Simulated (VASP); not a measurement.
Calculation: PW91 GGA, VASP's PBE PAW potentials (set 64) (plane waves; VASP).

The input files of a VASP run:

KPOINTS:
```
Automatic
0
gamma
 14 14 14
```

### POSCAR
```
NbN
1
    0.0000000000     2.2115797224     2.2115797224
    2.2115797224     0.0000000000     2.2115797224
    2.2115797224     2.2115797224     0.0000000000
Nb N
1 1
Direct
  0.0000000000   0.0000000000   0.0000000000
  0.5000000000   0.5000000000   0.5000000000
```

**INCAR**
```
SIGMA=0.1   ! width (eV)
LCHARG=F
ENCUT=520
LMAXMIX=4
SYSTEM=NbN
NELM=100
GGA=91
ISIF=2
ISMEAR=1   ! Methfessel-Paxton
LASPH=T
PREC=Accurate
EDIFF=1E-7   ! SCF stop (eV)
ALGO=Normal
LREAL=F   ! projection in real space or not
LWAVE=F
```

POTCAR, in this order: Nb_sv N (PBE.64 set). Program: vasp_std.

What will the output report for the number of irreducible k-points (NKPTS), largest plane-wave count, number of space-group operations, FFT grid (NGX, NGY, NGZ)?

```json
{
  "number of irreducible k-points (NKPTS)": "104",
  "largest_plane_wave_count": "595",
  "number_of_space_group_operations": "48",
  "FFT grid (NGX, NGY, NGZ)": "24 × 24 × 24"
}
```

The compound is NbN in the rock salt structure, the cubic δ form, which competes with hexagonal ones. It was relaxed first. VASP warned that the highest band is occupied, so more bands are needed.
